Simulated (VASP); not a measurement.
# YGe2 (Fd-3m) in VASP: a series of runs

YGe2 is run at these levels: r2SCAN; tasks: single point, relaxation of cell and atoms.

Program: VASP 6.6.1. These are calculated values, not measurements. Logs are shortened: lines on timing, memory, paths and dates and some standing lists are left out, and cuts for length are marked.

### Step 1. The cell of the first run

It takes space group Fd-3m (No. 227, cubic). Conventional cell: a = 7.919 Å, b = 7.919 Å, c = 7.919 Å, α = 90.00°, β = 90.00°, γ = 90.00°. Within 4.3 Å of Y (site symmetry -43m) lie 12 Ge at 3.28 Å and 4 Y at 3.43 Å. Within 3.7 Å of Ge (site symmetry -3m) lie 6 Ge at 2.80 Å and 6 Y at 3.28 Å.

### Step 2. Single point, r2SCAN

Contents of POSCAR:

```
YGe2
1.0
    0.0000000000      3.9596353411      3.9596353411
    3.9596353411      0.0000000000      3.9596353411
    3.9596353411      3.9596353411      0.0000000000
Y Ge
2 4
Direct
    0.0000000000      0.0000000000      0.0000000000
    0.2500000000      0.2500000000      0.2500000000
    0.6250000000      0.6250000000      0.6250000000
    0.1250000000      0.6250000000      0.6250000000
    0.6250000000      0.6250000000      0.1250000000
    0.6250000000      0.1250000000      0.6250000000
```

Contents of INCAR.step1:

```
SYSTEM = YGe2
PREC = Accurate ; ENCUT = 520
ISMEAR = 0 ; SIGMA = 0.1
LREAL = .False. ; LASPH = .True.
NELM = 100 ; NBANDS = 48
GGA = PE ; ALGO = Normal
EDIFF = 1E-4 ; LWAVE = .True.
LCHARG = .False.
```

Contents of INCAR.step2:

```
SYSTEM = YGe2
PREC = Accurate ; ENCUT = 520
EDIFF = 1E-7 ; ISMEAR = 0
SIGMA = 0.1 ; LREAL = .False.
LASPH = .True. ; NELM = 100
ALGO = Normal ; ISIF = 2
LWAVE = .False. ; LCHARG = .False.
METAGGA = R2SCAN ; LMIXTAU = .True.
NBANDS = 48 ; ISTART = 1
```

Contents of KPOINTS:

```
Automatic mesh
0
Gamma
  4 4 4
  0 0 0
```

Potentials or basis: VASP PAW PBE potentials, release 64 (Y_sv, Ge_d).

Started as:

```sh
> cat potpaw_PBE.64/Y_sv/POTCAR potpaw_PBE.64/Ge_d/POTCAR > POTCAR
> cp INCAR.step1 INCAR
> mpirun -np 1 vasp_std > vasp.out
> cp INCAR.step2 INCAR
> mpirun -np 1 vasp_std > vasp.out
```

OUTCAR:

```text
SYSTEM = YGe2
   PREC = Accurate
   ENCUT = 520
   EDIFF = 1E-7
   ISMEAR = 0
   LREAL = .False.
   LASPH = .True.
   NELM = 100
   ISIF = 2
   METAGGA = R2SCAN
   ISTART = 1

 ion  position               nearest neighbor table
   1  0.000  0.000  0.000-   3 3.28   5 3.28   6 3.28   3 3.28   4 3.28   5 3.28   3 3.28   4 3.28
                             6 3.28   4 3.28   5 3.28   6 3.28   2 3.43   2 3.43   2 3.43   2 3.43
   2  0.250  0.250  0.250-   4 3.28   5 3.28   6 3.28   3 3.28   4 3.28   6 3.28   3 3.28   4 3.28
                             5 3.28   3 3.28   5 3.28   6 3.28   1 3.43   1 3.43   1 3.43   1 3.43
   3  0.625  0.625  0.625-   4 2.80   5 2.80   6 2.80   5 2.80   6 2.80   4 2.80   1 3.28   2 3.28
                             1 3.28   2 3.28   1 3.28   2 3.28
   4  0.125  0.625  0.625-   3 2.80   5 2.80   6 2.80   3 2.80   5 2.80   6 2.80   2 3.28   1 3.28
                             1 3.28   2 3.28   2 3.28   1 3.28
   5  0.625  0.625  0.125-   3 2.80   3 2.80   4 2.80   6 2.80   6 2.80   4 2.80   1 3.28   2 3.28
                             1 3.28   2 3.28   1 3.28   2 3.28
   6  0.625  0.125  0.625-   3 2.80   5 2.80   3 2.80   4 2.80   5 2.80   4 2.80   2 3.28   1 3.28
                             2 3.28   2 3.28   1 3.28   1 3.28

  LATTYP: Found a face centered cubic cell.
 ALAT       =     7.9192706822

  Lattice vectors:

 A1 = (   0.0000000000,   3.9596353411,   3.9596353411)
 A2 = (   3.9596353411,   0.0000000000,   3.9596353411)
 A3 = (   3.9596353411,   3.9596353411,   0.0000000000)

Analysis of symmetry for initial positions (statically):
=====================================================================
 Subroutine PRICEL returns:
 Original cell was already a primitive cell.

 Routine SETGRP: Setting up the symmetry group for a
 face centered cubic supercell.

 Subroutine GETGRP returns: Found 48 space group operations
 (whereof 24 operations were pure point group operations)
 out of a pool of 48 trial point group operations.

The static configuration has the point symmetry T_d .
 The point group associated with its full space group is O_h .

Analysis of symmetry for dynamics (positions and initial velocities):
=====================================================================
 Subroutine PRICEL returns:
 Original cell was already a primitive cell.

 Routine SETGRP: Setting up the symmetry group for a
 face centered cubic supercell.

 Subroutine GETGRP returns: Found 48 space group operations
 (whereof 24 operations were pure point group operations)
 out of a pool of 48 trial point group operations.

The dynamic configuration has the point symmetry T_d .
 The point group associated with its full space group is O_h .

 Subroutine INISYM returns: Found 48 space group operations
[... 96 lines left out ...]
   POTIM  = 0.5000    time-step for ionic-motion
   TEBEG  =    0.0;   TEEND  =   0.0 temperature during run
   PSTRESS=    0.0 pullay stress
   NELECT =      78.0000    total number of electrons
   NUPDOWN=      -1.0000    fix difference up-down
   EMIN   =  10.00;   EMAX   =-10.00  energy-range for DOS
   EFERMI =   0.00;   METHOD = LEGACY
   ISMEAR =     0;   SIGMA  =   0.10  broadening in eV -4-tet -1-fermi 0-gaus
   EFERMI_NEDOS =   21; number of points for ismear=-14 and -15
   IALGO  =     38    algorithm
   IMIX   =      4    mixing-type and parameters
     AMIX     =   0.40;   BMIX     =  1.00
     AMIX_MAG =   1.60;   BMIX_MAG =  1.00
  volume/ion in A,a.u.               =      20.69       139.65
  Fermi-wavevector in a.u.,A,eV,Ry     =   1.402086  2.649557 26.746929  1.965844
  Thomas-Fermi vector in A             =   2.524882
   LORBIT       =      0    0 simple, 1 ext, 2 COOP (PROOUT), +10 PAW based schemes
   METAGGA = R2SCAN    functional components
   LHFCALC =     F    Hartree Fock is set to
   AEXX    =    0.0000 exact exchange contribution
   IVDW    =     0    specifies the selected vdW correction
   LEPSILON=     F    determine dielectric tensor
   LRPA    =     F    only Hartree local field effects (RPA)
 non-spin polarized calculation
 Gauss-broadening in eV      SIGMA  =   0.10
  energy-cutoff  :      520.00
  volume of cell :      124.16
 maximum number of plane-waves:      3383
 NGX is ok and might be reduce to    42
   NGX = 21   NGY = 21   NGZ = 21

 number of electron      77.9999954 magnetization

 Free energy of the ion-electron system (eV)
  ---------------------------------------------------
  ext. energy  EPLUGINS =         0.00000000
  ---------------------------------------------------
  free energy    TOTEN  =       -97.58267779 eV

  energy without entropy =      -97.55291135  energy(sigma->0) =      -97.56779457

 E-fermi :   6.2278     XC(G=0): -11.9744

 val. band max:        6.2142429607   @ k =   0.5000   0.2500   0.0000
 cond. band min:       6.3350593195   @ k =  -0.2500   0.5000   0.2500
 fundamental gap:      0.1208163588
 Fermi energy:         6.2278469849

 k-point     1 :       0.0000    0.0000    0.0000
  band No.  band energies     occupation
      1     -38.4521      2.00000
      2     -38.3741      2.00000
      3     -19.0896      2.00000
      4     -19.0192      2.00000
      5     -19.0192      2.00000
      6     -19.0192      2.00000
[... 397 lines left out ...]
     47       9.5208      0.00000
     48       9.5208      0.00000

------------------------ aborting loop because EDIFF is reached ----------------------------------------

  FORCE on cell =-STRESS in cart. coord.  units (eV):
  Direction    XX          YY          ZZ          XY          YZ          ZX
  --------------------------------------------------------------------------------------
  -------------------------------------------------------------------------------------
  Total       -0.2925383     -0.2925383     -0.2925383      0.0000000     -0.0000000      0.0000000
  in kB       -3.7748327     -3.7748327     -3.7748327      0.0000000     -0.0000000      0.0000000
  external PRESSURE =      -3.7748327 kB  Pullay stress =       0.0000000 kB

 VOLUME and BASIS-vectors are now :
 -----------------------------------------------------------------------------
  energy-cutoff  :      520.00
  volume of cell :      124.16
      direct lattice vectors                 reciprocal lattice vectors
     0.000000000  3.959635341  3.959635341    -0.126274254  0.126274254  0.126274254
     3.959635341  0.000000000  3.959635341     0.126274254 -0.126274254  0.126274254
     3.959635341  3.959635341  0.000000000     0.126274254  0.126274254 -0.126274254

 POSITION                                       TOTAL-FORCE (eV/Angst)
 -----------------------------------------------------------------------------------
      0.00000      0.00000      0.00000        -0.000000     -0.000000     -0.000000
      1.97982      1.97982      1.97982         0.000000      0.000000      0.000000
      4.94954      4.94954      4.94954        -0.000000      0.000000      0.000000
      4.94954      2.96973      2.96973        -0.000000      0.000000      0.000000
      2.96973      2.96973      4.94954        -0.000000      0.000000      0.000000
      2.96973      4.94954      2.96973        -0.000000      0.000000      0.000000
 -----------------------------------------------------------------------------------
    total drift:                                0.000000      0.000000      0.000000

  FREE ENERGIE OF THE ION-ELECTRON SYSTEM (eV)
  ---------------------------------------------------
  free  energy   TOTEN  =       -97.5826777949 eV

  energy  without entropy=      -97.5529113546  energy(sigma->0) =      -97.56779457
```

OUTCAR.step1:

```text
SYSTEM = YGe2
   PREC = Accurate
   ENCUT = 520
   ISMEAR = 0
   LREAL = .False.
   LASPH = .True.
   NELM = 100
[... 633 lines left out ...]
      4.94954      2.96973      2.96973        -0.000000      0.000000      0.000000
      2.96973      2.96973      4.94954        -0.000000      0.000000      0.000000
      2.96973      4.94954      2.96973        -0.000000      0.000000      0.000000
 -----------------------------------------------------------------------------------
    total drift:                                0.000000      0.000000      0.000000

  FREE ENERGIE OF THE ION-ELECTRON SYSTEM (eV)
  ---------------------------------------------------
  free  energy   TOTEN  =       -32.6736910761 eV

  energy  without entropy=      -32.6301463487  energy(sigma->0) =      -32.65191871
```

OSZICAR.step1:

```text
N       E                     dE             d eps       ncg     rms          rms(c)
DAV:   1     0.890072100903E+03    0.89007E+03   -0.35725E+04   952   0.401E+03
DAV:   2     0.140322471152E+03   -0.74975E+03   -0.71952E+03   768   0.107E+03
DAV:   3    -0.188989841519E+02   -0.15922E+03   -0.15443E+03   856   0.253E+02
DAV:   4    -0.337143879475E+02   -0.14815E+02   -0.14534E+02  1128   0.772E+01
DAV:   5    -0.343478595600E+02   -0.63347E+00   -0.63162E+00  1096   0.145E+01    0.284E+01
DAV:   6    -0.327405423538E+02    0.16073E+01   -0.42820E+00  1232   0.641E+00    0.217E+01
DAV:   7    -0.326715078092E+02    0.69035E-01   -0.91732E-01  1088   0.572E+00    0.100E+01
DAV:   8    -0.326777289355E+02   -0.62211E-02   -0.10852E-01  1048   0.190E+00    0.962E-01
DAV:   9    -0.326744822081E+02    0.32467E-02   -0.31938E-02   984   0.175E+00    0.718E-01
DAV:  10    -0.326741224601E+02    0.35975E-03   -0.96439E-03  1128   0.496E-01    0.186E-01
DAV:  11    -0.326737046518E+02    0.41781E-03   -0.19424E-03   968   0.245E-01    0.109E-01
DAV:  12    -0.326736910761E+02    0.13576E-04   -0.12718E-04   616   0.864E-02
   1 F= -.32673691E+02 E0= -.32651919E+02  d E =-.435447E-01
```

It took 3.3 min on 1 thread of Intel Xeon 6975P-C (Granite Rapids), shared host; peak memory 0.31 GiB.

Results:

```
Free energy            : -97.5827 eV
Pressure               : -0.4 GPa
Band gap on the k mesh : zero (bands 39 and 40 overlap by 1.42 eV)
```

Caveat: the PAW data sets were made with another functional, which shifts forces and pressure a little.

### Step 3. Single point, r2SCAN

This run uses another cell than the first one, of 22.27 Å³/atom.

POSCAR, as its differences from that of step 2:

```diff
@@ -2,5 +2,5 @@
 1.0
-    0.0000000000      3.9596353411      3.9596353411
-    3.9596353411      0.0000000000      3.9596353411
-    3.9596353411      3.9596353411      0.0000000000
+    0.0000000000      4.0575064177      4.0575064177
+    4.0575064177      0.0000000000      4.0575064177
+    4.0575064177      4.0575064177      0.0000000000
 Y Ge
```

Contents of INCAR.step1:

```
SYSTEM = YGe2
PREC = Accurate
ENCUT = 520
ISMEAR = 0
SIGMA = 0.1
LREAL = .False.
LASPH = .True.
NELM = 80
NBANDS = 48
GGA = PE
ALGO = Normal
EDIFF = 1E-4
LWAVE = .True.
LCHARG = .False.
```

Contents of INCAR.step2:

```
SYSTEM = YGe2
PREC = Accurate
ENCUT = 520
EDIFF = 1E-6
ISMEAR = 0
SIGMA = 0.1
LREAL = .False.
LASPH = .True.
NELM = 80
ALGO = Normal
ISIF = 2
LWAVE = .False.
LCHARG = .False.
METAGGA = R2SCAN
LMIXTAU = .True.
NBANDS = 48
ISTART = 1
```

Contents of KPOINTS:

```
regular mesh
0
Gamma
  4 4 4
  0 0 0
```

Potentials or basis: VASP PAW PBE potentials, release 64 (Y_sv, Ge_d).

Started as:

```sh
> cat potpaw_PBE.64/Y_sv/POTCAR potpaw_PBE.64/Ge_d/POTCAR > POTCAR
> cp INCAR.step1 INCAR
> mpirun -np 1 vasp_std > vasp.out
> cp INCAR.step2 INCAR
> mpirun -np 1 vasp_std > vasp.out
```

Run time: 2.3 min. Hardware: 1 thread of Intel Xeon 6975P-C (Granite Rapids), shared host; peak memory 0.38 GiB.

The run converged. Its results:

| Item | Value |
| --- | --- |
| Free energy | -97.4394 eV |
| Pressure | -4.3 GPa |
| Band gap on the k mesh | zero (bands 39 and 40 overlap by 1.35 eV) |

Levels at points of the mesh, in eV from the Fermi level:
| k point | band 37 | band 38 | band 39 | band 40 | band 41 | band 42 |
| --- | --- | --- | --- | --- | --- | --- |
| (0.00, 0.00, 0.00) | -3.21 | -3.21 | 0.14 | 1.35 | 1.35 | 1.35 |
| (0.50, 0.00, 0.00) | -1.03 | -0.35 | -0.30 | -0.30 | 0.45 | 1.01 |
| (0.50, 0.50, 0.00) | -0.13 | -0.13 | -0.02 | -0.02 | 0.10 | 0.10 |

Caveat: the cell stands under tension; the PAW data sets were made with another functional, which shifts forces and pressure a little.

(Part 1 of 3 ends here.)

The gap in the log of VASP goes by the Fermi energy; the results here count the filled bands.